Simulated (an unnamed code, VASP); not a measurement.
# Zr2CO2 in two plane-wave programs, part 2 of 2

One calculation is typed for both programs; each brings its own data sets. How far apart do they land? Of the first pair: The structure shown is the start of the unnamed-code relaxation below; VASP solves that cell, so the two are compared at the walk's first step.

VASP 6.6.1 and the unnamed code.

So far: Set-up; the unnamed code: relaxation, PBEsol with D3(BJ); VASP: single point, PBEsol with D3(BJ), start cell, pair 1.

## Step 3: VASP: single point, PBEsol with D3(BJ), start cell, pair 1 (continued)

Level of this step: PBEsol with D3(BJ); plane waves and PAW (C, Zr_sv, O) (VASP).

Numbers of over 12 decimals in the logs are rounded to 6 here.

OUTCAR, selected parts (step 3):

```text
ion  position               nearest neighbor table
   1  0.000  0.000  0.500-   2 2.31   3 2.31   3 2.31   2 2.31   3 2.31   2 2.31
   2  0.333  0.667  0.536-   4 2.13   4 2.13   4 2.13   1 2.31   1 2.31   1 2.31   3 3.23   3 3.23
                             3 3.23
   3  0.667  0.333  0.464-   5 2.13   5 2.13   5 2.13   1 2.31   1 2.31   1 2.31   2 3.23   2 3.23
                             2 3.23
   4  0.667  0.333  0.562-   2 2.13   2 2.13   2 2.13
   5  0.333  0.667  0.438-   3 2.13   3 2.13   3 2.13

  LATTYP: Found a hexagonal cell.
 ALAT       =     3.3100000000
 C/A-ratio  =    10.9365558912

 Subroutine GETGRP returns: Found 12 space group operations
 (whereof 12 operations were pure point group operations)

The static configuration has the point symmetry D_3d.

 Found     12 irreducible k-points:

   k-points           NKPTS =     12   k-points in BZ     NKDIM =     12   number of bands    NBANDS=     26

   dimension x,y,z NGX =    28 NGY =   28 NGZ =  270
   dimension x,y,z NGXF=    56 NGYF=   56 NGZF=  540

   ENCUT  =  520.0 eV  38.22 Ry    6.18 a.u.   6.15  6.15 67.31*2*pi/ulx,y,z

   NELECT =      40.0000    total number of electrons

 k-points in reciprocal lattice and weights: Automatic mesh
   0.00000000  0.00000000  0.00000000       0.012
   0.11111111 -0.00000000  0.00000000       0.074
   0.22222222 -0.00000000  0.00000000       0.074
   0.33333333 -0.00000000  0.00000000       0.074
   0.44444444 -0.00000000  0.00000000       0.074
   0.11111111  0.11111111  0.00000000       0.074
   0.22222222  0.11111111  0.00000000       0.148
   0.33333333  0.11111111  0.00000000       0.148
   0.44444444  0.11111111  0.00000000       0.074
   0.22222222  0.22222222  0.00000000       0.074
   0.33333333  0.22222222  0.00000000       0.148
   0.33333333  0.33333333  0.00000000       0.025

 dipolmoment           0.000000      0.000000      0.000000 electrons x Angstroem

 average (electrostatic) potential at core
       1 -56.4727       2 -86.4094       3 -86.4094       4 -78.2992       5 -78.2992

 E-fermi :  -3.1027

 k-point     1 :       0.0000    0.0000    0.0000
  band No.  band energies     occupation
    ...
     16      -7.5358      2.00000
     17      -7.0424      2.00000
     18      -4.4085      2.00000
     19      -3.6755      2.00000
     20      -3.6755      2.00000
     21      -1.7616      0.00000
     22      -1.7616      0.00000
     23      -1.0245      0.00000
     24       0.2587      0.00000
     25       0.2587      0.00000
    ...

 k-point     2 :       0.1111   -0.0000    0.0000
  band No.  band energies     occupation
    ...
     16      -7.4553      2.00000
     17      -6.8447      2.00000
     18      -4.5264      2.00000
     19      -4.1887      2.00000
     20      -4.0823      2.00000
     21      -1.7479      0.00000
     22      -1.2418      0.00000
     23      -0.8783      0.00000
     24       0.3579      0.00000
     25       0.4627      0.00000
    ...

 k-point     3 :       0.2222   -0.0000    0.0000
  band No.  band energies     occupation
    ...
     16      -7.2805      2.00000
     17      -6.6887      2.00000
     18      -5.5412      2.00000
     19      -4.5931      2.00000
     20      -4.2221      2.00000
     21      -2.1219      0.00000
     22      -0.4849      0.00000
     23      -0.1922      0.00000
     24       0.6446      0.00000
     25       0.8414      0.00000
    ...

 Edisp (eV)   -0.90841

  Total      -2.56363    -2.56363     3.43000    -0.00000     0.00000    -0.00000
  in kB     -11.95835   -11.95835    15.99960    -0.00000     0.00000    -0.00000
  external pressure =       -2.64 kB  Pullay stress =        0.00 kB

  energy-cutoff  :      520.00
  volume of cell :      343.48
      direct lattice vectors                 reciprocal lattice vectors
     3.310000000  0.000000000  0.000000000     0.302114804  0.174426068  0.000000000
    -1.655000000  2.866544000  0.000000000     0.000000000  0.348852137  0.000000000
     0.000000000  0.000000000 36.200000000     0.000000000  0.000000000  0.027624309

 POSITION                                       TOTAL-FORCE (eV/Angst)
 -----------------------------------------------------------------------------------
      0.00000      0.00000     18.10000        -0.000000      0.000000      0.000000
     -0.00000      1.91103     19.40000        -0.000000      0.000000      2.374390
      1.65500      0.95551     16.80000         0.000000     -0.000000     -2.374390
      1.65500      0.95551     20.35000         0.000000      0.000000     -0.594161
     -0.00000      1.91103     15.85000        -0.000000      0.000000      0.594161
 -----------------------------------------------------------------------------------
    total drift:                                0.000000      0.000000      0.000000

  FREE ENERGIE OF THE ION-ELECTRON SYSTEM (eV)
  ---------------------------------------------------
  free  energy   TOTEN  =       -50.3027824085 eV

  energy  without entropy=      -50.3027824085  energy(sigma->0) =      -50.30278241

 vacuum level on the upper side and lower side of the slab         2.498         2.498

 total charge
# of ion       s       p       d       tot
------------------------------------------
    1        0.873   1.548   0.000   2.422
    2        2.186   6.060   1.536   9.782
    3        2.186   6.060   1.536   9.782
    4        1.567   3.437   0.000   5.004
    5        1.567   3.437   0.000   5.004
--------------------------------------------------
tot          8.378  20.543   3.073  31.994

[... 3 further parts left out ...]
```

## Step 4: Comparison

Known differences besides the potentials themselves: the unnamed code cuts the interaction across the vacuum, VASP repeats the sheet with a dipole correction (LDIPOL); the cutoff is 420 eV in the unnamed code and 520 eV in VASP; the unnamed code makes its cores anew for this functional, VASP keeps those of its PBE data sets. Total energies have different zeros and are not compared.

Forces (eV/Å; atoms numbered as in POSCAR):

```
atom       unnamed x, y, z          VASP x, y, z
  C1   0.000, 0.000, 0.000   0.000, 0.000, 0.000
 Zr2   0.000, 0.000, 2.380   0.000, 0.000, 2.374
 Zr3  0.000, 0.000, -2.380  0.000, 0.000, -2.374
  O4  0.000, 0.000, -0.624  0.000, 0.000, -0.594
  O5   0.000, 0.000, 0.624   0.000, 0.000, 0.594
```

The forces differ by 11 meV/Å r.m.s., which is 1.2 % of the r.m.s. force of 0.894 eV/Å (both taken over all components). Where the cell holds vacuum, a pressure given here is an average over it and none of the material.

## Step 5: unnamed code: relaxation, PBEsol with D3(BJ)

This run makes the geometry at which the two programs are then compared.

The structure compared here is the end of the unnamed-code relaxation.

This is the run of step 2 again, met here at its other cell.

## Step 6: VASP: single point, PBEsol with D3(BJ), relaxed cell, pair 2

The same cell, functional, mesh and smearing now go to VASP, with its own data sets.

The input, INCAR:

```
SYSTEM = Zr2CO2
PREC = Accurate
ENCUT = 520
EDIFF = 1E-06
NELM = 120
ISMEAR = -1
SIGMA = 0.02
LREAL = .FALSE.
ALGO = Normal
GGA = PS
IVDW = 12
NBANDS = 26
LASPH = .TRUE.
LORBIT = 11
LWAVE = .FALSE.
LCHARG = .FALSE.
ISIF = 2
LDIPOL = .TRUE.
IDIPOL = 3
DIPOL = 0.5 0.5 0.5
LVHAR = .TRUE.
GGA_COMPAT = .FALSE.
EFERMI = MIDGAP
NELMDL = -8
KPAR = 2
```

The input, POSCAR:

```
Zr2CO2
1.0
    3.2649532844      0.0000000000      0.0000000000
   -1.6324766422      2.8275324865      0.0000000000
    0.0000000000      0.0000000000     36.2000000000
C Zr O
1 2 2
Direct
    0.0000000000      0.0000000000      0.5000000000
    0.3333333333      0.6666666667      0.5382948233
    0.6666666667      0.3333333333      0.4617051767
    0.6666666667      0.3333333333      0.5636413290
    0.3333333333      0.6666666667      0.4363586710
```

The input, KPOINTS:

```
Automatic mesh
0
Gamma
9 9 1
0 0 0
```

The projector-augmented-wave data sets are C, Zr_sv and O (PBE family, release 64).

On the command line:

```
> mpirun -np 2 vasp_std
```

What it wrote:

```text
[banner, memory and clock lines left out]
running    2 mpi-ranks, on    1 nodes
[...]
[... a notice as in an earlier step ...]

 LDA part: xc-table for (Slater+PW92), standard interpolation
 POSCAR, INCAR and KPOINTS ok, starting setup
[...]
entering main loop
       N       E                     dE             d eps       ncg     rms          rms(c)
DAV:   1     0.408701820635E+03    0.40870E+03   -0.18861E+04   792   0.122E+03
DAV:   2    -0.423218813650E+01   -0.41293E+03   -0.40532E+03   860   0.332E+02
DAV:   3    -0.558027580316E+02   -0.51571E+02   -0.51265E+02   916   0.112E+02
DAV:   4    -0.587177884395E+02   -0.29150E+01   -0.29093E+01   974   0.251E+01
[...]
DAV:  25    -0.495843245211E+02   -0.14497E-05   -0.35369E-08   440   0.656E-04    0.164E-04
DAV:  26    -0.495843259739E+02   -0.14528E-05   -0.19383E-08   422   0.456E-04    0.478E-05
DAV:  27    -0.495843260738E+02   -0.99942E-07   -0.24776E-09   336   0.186E-04
   1 F= -.50507142E+02 E0= -.50507142E+02  d E =-.844551E-11
```

From OUTCAR (step 6):

```text
 Edisp (eV)   -0.92282

  Total       0.20430     0.20430     0.05617     0.00000     0.00000     0.00000
  in kB       0.97946     0.97946     0.26929     0.00000     0.00000     0.00000
  external pressure =        0.74 kB  Pullay stress =        0.00 kB

 POSITION                                       TOTAL-FORCE (eV/Angst)
 -----------------------------------------------------------------------------------
      0.00000      0.00000     18.10000        -0.000000      0.000000      0.000000
     -0.00000      1.88502     19.48627         0.000000      0.000000     -0.013704
      1.63248      0.94251     16.71373         0.000000      0.000000      0.013704
      1.63248      0.94251     20.40382        -0.000000      0.000000      0.035862
     -0.00000      1.88502     15.79618         0.000000     -0.000000     -0.035862
 -----------------------------------------------------------------------------------
    total drift:                                0.000000     -0.000000      0.000000

  FREE ENERGIE OF THE ION-ELECTRON SYSTEM (eV)
  ---------------------------------------------------
  free  energy   TOTEN  =       -50.5071415787 eV

  energy  without entropy=      -50.5071415787  energy(sigma->0) =      -50.50714158

[... 1 part as in an earlier step ...]

[... 2 further parts left out ...]
[key lines of the parts left out:]
E-fermi :  -2.4189
```

## Step 7: Comparison

The two programs side by side:

```
              quantity  unnamed  VASP  difference
gap on the k mesh (eV)   0.927  0.926      +0.002
```

The largest component of a force difference here is 36 meV/Å. A gap on the mesh is an upper bound, since the band edges may lie between its points. Where the cell holds vacuum, a pressure given here is an average over it and none of the material.

## Step 8: What came out

- r.m.s. force difference (single point, PBEsol with D3(BJ), start cell, pair 1): 1.2 % of the r.m.s. force
- r.m.s. force difference (single point, PBEsol with D3(BJ), relaxed cell, pair 2): 14 meV/Å

**Reading.** The r.m.s. force difference is 14 meV/Å (single point, PBEsol with D3(BJ), relaxed cell, pair 2), beyond the 12 meV/Å picked in this series as the mark of a large difference. What causes the difference of the single point, PBEsol with D3(BJ), relaxed cell, pair 2 pair stays open here. How closely two codes agree says nothing of how well the functional describes the real material.

[Lines on the potential files, build, host, timing and source positions are cut from VASP's logs without a mark.]

[Logs are printed without paths, hosts, clocks, repeated set-up lines and the standing remarks that a program may print on its own settings, such as how far it seeks lower states.]

[Hosts, paths, dates, database ids (printed as entryN), source tags and the programs' standing remarks are cut or masked in the printed files.]

[VASP runs that did not converge can be left out without a line of their own.]
